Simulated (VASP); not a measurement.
Here is a VASP 6.6.1 calculation.

The input POSCAR:

```
Be2CoF6
1.0
    0.0000000000      3.6578638700      3.6578638700
    3.6578638700      0.0000000000      3.6578638700
    3.6578638700      3.6578638700      0.0000000000
Be F Co
2 6 1
Direct
    0.2500000000      0.2500000000      0.2500000000
    0.7500000000      0.7500000000      0.7500000000
    0.8050000000      0.1950000000      0.1950000000
    0.1950000000      0.8050000000      0.1950000000
    0.1950000000      0.8050000000      0.8050000000
    0.8050000000      0.1950000000      0.8050000000
    0.1950000000      0.1950000000      0.8050000000
    0.8050000000      0.8050000000      0.1950000000
    0.0000000000      0.0000000000      0.0000000000
```

Contents of INCAR.step1:

```
SYSTEM = Be2CoF6
PREC = Accurate
ENCUT = 520
ISMEAR = -5
SIGMA = 0.1
LREAL = .FALSE.
LASPH = .TRUE.
NELM = 100
LMAXMIX = 4
GGA = PE
ALGO = Normal
EDIFF = 1E-4
LWAVE = .TRUE.
LCHARG = .FALSE.
```

INCAR.step2

```
SYSTEM = Be2CoF6
PREC = Accurate
ENCUT = 520
EDIFF = 1E-7
ISMEAR = -1
SIGMA = 0.1
LREAL = .FALSE.
LASPH = .TRUE.
NELM = 100
ALGO = Normal
ISIF = 2
LWAVE = .FALSE.
LCHARG = .FALSE.
LMAXMIX = 4
METAGGA = R2SCAN
LMIXTAU = .TRUE.
LORBIT = 11
ISTART = 1
```

File KPOINTS:

```
regular mesh
0
G
  8 8 8
  0 0 0
```

Potentials or basis: VASP PAW PBE potentials, release 64 (Be, F, Co).

The run is started by

```bash
$ cat potpaw_PBE.64/Be/POTCAR potpaw_PBE.64/F/POTCAR potpaw_PBE.64/Co/POTCAR > POTCAR
$ cp INCAR.step1 INCAR
$ mpirun -np 1 vasp_std > vasp.out
$ cp INCAR.step2 INCAR
$ mpirun -np 1 vasp_std > vasp.out
```

Estimate the band gap on the k mesh.

none (metal or under the smearing width).

What does it give for the largest force?

25.981 eV/Å.

Forces on the atoms (eV/Å):
```
Be    0.000   0.000   0.000
Be    0.000   0.000   0.000
F    25.981   0.000   0.000
F     0.000  25.981   0.000
F   -25.981   0.000   0.000
F     0.000 -25.981   0.000
F     0.000   0.000  25.981
F     0.000   0.000 -25.981
Co    0.000   0.000   0.000
```

Caveat: the PAW data sets were made with another functional, which shifts forces and pressure a little; an odd number of electrons without spin polarisation forces a metal; a magnetic or distorted state may lie lower; the run has no spin polarisation; semilocal functionals often make such compounds metallic where correlation or magnetic order opens a gap, which also shifts bond lengths. With open d or f shells a metallic result of r2SCAN can be an artefact of self-interaction; +U or a hybrid may open a gap.

Time and hardware: the r2SCAN single point behind this (9 atoms in its input) took 4.6 min (wall time) on one MPI rank of Intel Xeon Platinum 8488C (Sapphire Rapids). The host was shared with other jobs, which can slow a run.
